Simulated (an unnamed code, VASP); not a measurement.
# P: VASP beside the unnamed code, part 2 of 2

Aim: how closely do two programs agree when they are given the same cell, functional and k mesh?

VASP 6.6.1 and the unnamed code.

So far. Step 4 (Comparison): The forces differ by 13 meV/Å r.m.s., which is 16.4 % of the r.m.s. force of 0.08 eV/Å (both taken over all components). Among the levels compared at these points, filled levels agree within 6 meV and empty ones within 5 meV.

## 6. The unnamed code: single point, PBE

Level of this step: the unnamed code beside VASP: Kohn-Sham DFT, plane waves, PBE (unnamed code).

With cell and atoms fixed, the geometry can't cause a difference; cores, projectors, grids and the points listed under the comparison can. The cell compared in this pair holds 99.88 Å³, against 74.91 Å³ for the pair before.

Contents of input.yaml:

```yaml
crystal:
  lattice:
    - [3.1002073, 0.0, 0.0]
    - [-1.55010365, 2.6848582788, 0.0]
    - [0.0, 0.0, 12.0]
  atoms:
    - { symbol: P, position: [0.3333333333, 0.6666666667, 0.4467840028] }
    - { symbol: P, position: [0.6666666667, 0.3333333333, 0.5532159972] }
hamiltonian:
  xc: pbe
  pseudopotentials: { kind: paw }
kpoints:
  mp_grid: { grid: [9, 9, 1] }
scf:
  occupations: { method: gaussian, width: 0.01 }
  n_extra_bands: 4
output:
  forces: true
  eigenvalues: true
```

Command:

```sh
dft run input.yaml --threads 2 --pin off --max-ram 4608MiB --backend cpu --events-out ev --progress --plain --runs-dir out
```

Numbers of over 12 decimals in the logs are rounded to 6 here.

What it wrote:

```text
[...]
Crystal: 2 atoms, lattice volume = 99.883 Å³
Basis set: ecut = 420 eV, 1925 PW (Γ), exchange–correlation on 48×48×162 points (8 copies of the dense FFT grid, shifted against one another)
Bands: 9, of which v1, the nominal top of the filled ones, is band 5 counted from 1 (4 counted from 0)
Symmetry: 12 space group operations
[...]
k-points: 12 of 81
[...]
SCF converged after 6 iterations
Free energy (F): -1511.148216 eV
[...]
Internal energy: -1511.148216 eV  (E = F + TS)
E sigma→0 (E₀):  -1511.148216 eV
Fermi energy:    -0.225050 eV
[...]
--- Forces (eV/Å), atoms counted from 1 ---
  atom   1  P      0.00000000    -0.00000000    -0.11073260
  atom   2  P      0.00000000     0.00000000     0.11073260
  max |Σ_I F_I| component: 7.40e-17 eV/Å
--- Band table (eV; the first three rows and the last of 12) ---
[...]
```

Run time: 1.1 s. Hardware: 2 threads of Arm Neoverse V1, shared host; peak memory 0.28 GiB.

## 7. VASP: single point, PBE

The same cell, functional, mesh and smearing now go to VASP, with its own data sets and cutoff.

Contents of INCAR:

```
SYSTEM = P
PREC = Accurate
ENCUT = 300
EDIFF = 1E-08
NELM = 100
ISMEAR = 0
SIGMA = 0.01
LREAL = .FALSE.
ALGO = Normal
GGA = PE
NBANDS = 11
LORBIT = 11
LWAVE = .TRUE.
LCHARG = .FALSE.
KPAR = 8
```

Contents of POSCAR:

```
P
1.0
    3.1002073000      0.0000000000      0.0000000000
   -1.5501036500      2.6848582788      0.0000000000
    0.0000000000      0.0000000000     12.0000000000
P
2
Direct
    0.3333333333      0.6666666667      0.4467840028
    0.6666666667      0.3333333333      0.5532159972
```

Contents of KPOINTS:

```
Automatic mesh
0
Gamma
9 9 1
0 0 0
```

PAW data sets: P_GW (PBE family, release 64).

Command:

```sh
mpirun -np 8 vasp_std
```

What it wrote:

```text
[banner, memory and clock lines left out]
running    8 mpi-ranks, on    1 nodes
[...]
[... a notice as in an earlier step ...]

 LDA part: xc-table for (Slater+PW92), standard interpolation
 POSCAR, INCAR and KPOINTS ok, starting setup
[...]
entering main loop
       N       E                     dE             d eps       ncg     rms          rms(c)
DAV:   1     0.360974704994E+02    0.36097E+02   -0.27659E+03   264   0.440E+02
DAV:   2    -0.782175756960E+01   -0.43919E+02   -0.42492E+02   420   0.123E+02
DAV:   3    -0.106149759552E+02   -0.27932E+01   -0.27793E+01   381   0.329E+01
DAV:   4    -0.106731044589E+02   -0.58129E-01   -0.58082E-01   411   0.502E+00
[...]
DAV:  15    -0.104999289469E+02   -0.22402E-05   -0.20285E-07   323   0.284E-03    0.348E-04
DAV:  16    -0.104999296857E+02   -0.73879E-06   -0.10410E-07   313   0.139E-03    0.107E-04
DAV:  17    -0.104999296778E+02    0.78439E-08   -0.45685E-09   378   0.338E-04
   1 F= -.10499930E+02 E0= -.10499930E+02  d E =-.400721E-24
 writing wavefunctions
```

From OUTCAR (step 7):

```text
  Total        3.1748586      3.1748586      0.0907464      0.0000000      0.0000000      0.0000000
  in kB       50.9262408     50.9262408      1.4556159      0.0000000      0.0000000      0.0000000
  external PRESSURE =      34.4360325 kB  Pullay stress =       0.0000000 kB

 POSITION                                       TOTAL-FORCE (eV/Angst)
 -----------------------------------------------------------------------------------
     -0.00000      1.78991      5.36141        -0.000000      0.000000     -0.133310
      1.55010      0.89495      6.63859         0.000000     -0.000000      0.133310
 -----------------------------------------------------------------------------------
    total drift:                                0.000000      0.000000      0.000000

  FREE ENERGIE OF THE ION-ELECTRON SYSTEM (eV)
  ---------------------------------------------------
  free  energy   TOTEN  =       -10.4999296778 eV

  energy  without entropy=      -10.4999296778  energy(sigma->0) =      -10.49992968

[... 1 part as in an earlier step ...]

[... 2 further parts left out ...]
[key lines of the parts left out:]
E-fermi :  -1.2590
```

## 8. Differences

The two programs side by side:

| quantity | unnamed code | VASP | difference |
| --- | --- | --- | --- |
| gap on the k mesh (eV) | 1.085 | 1.085 | +0.001 |

Forces (eV/Å; atoms numbered as in POSCAR):

| atom | unnamed code x, y, z | VASP x, y, z |
| --- | --- | --- |
| P1 | 0.000, 0.000, -0.111 | 0.000, 0.000, -0.133 |
| P2 | 0.000, 0.000, 0.111 | 0.000, 0.000, 0.133 |

The forces differ by 13 meV/Å r.m.s., which is 16.9 % of the r.m.s. force of 0.08 eV/Å (both taken over all components). A gap on the mesh is an upper bound, since the band edges may lie between its points.

## 9. Other set-ups

Further runs change the set-up of one program: the unnamed code's method, potentials or start, or VASP's data sets, cutoff or form of LDA. The table gives the unnamed code less VASP for each quantity, since a change that brings one quantity closer may part another.

| run | r.m.s. force difference (meV/Å) | gap on the k mesh (eV) |
| --- | --- | --- |
| as above | 13 | 7.4e-4 |
| unnamed code's larger PAW set (cutoff 510 eV) | 23 | -0.0067 |
| norm-conserving potentials (cutoff 599 eV) | 13 | -0.0020 |

Wall times of the further runs, in the table's order: the unnamed code 0.76 s and the unnamed code 0.7 s, on 2 threads of Arm Neoverse V1, shared host.

## 10. Results

```
r.m.s. force difference (band structure, PBE) : 13 meV/Å
r.m.s. force difference (single point, PBE)   : 13 meV/Å
```

**Reading.** The r.m.s. force difference is 13 meV/Å (single point, PBE), beyond the 12 meV/Å picked in this series as the mark of a large difference. Band structure, PBE, the unnamed code's larger PAW set (cutoff 510 eV): r.m.s. force difference goes from 13 to 23 meV/Å; the difference in gap over the path points goes from 0.0016 to -0.0059 eV. Band structure, PBE, norm-conserving potentials (cutoff 599 eV): the difference in gap over the path points goes from 0.0016 to -0.0012 eV. Single point, PBE, the unnamed code's larger PAW set (cutoff 510 eV): r.m.s. force difference goes from 13 to 23 meV/Å; the difference in gap on the k mesh goes from 7.4e-4 to -0.0067 eV. Single point, PBE, norm-conserving potentials (cutoff 599 eV): the difference in gap on the k mesh goes from 7.4e-4 to -0.0020 eV. How closely two codes agree says nothing of how well the functional describes the real material.

[Lines on the potential files, build, host, timing and source positions are cut from VASP's logs without a mark.]

[Logs are printed without paths, hosts, clocks, repeated set-up lines and the standing remarks that a program may print on its own settings, such as how far it seeks lower states.]

[Hosts, paths, dates, database ids (printed as entryN), source tags and the programs' standing remarks are cut or masked in the printed files.]
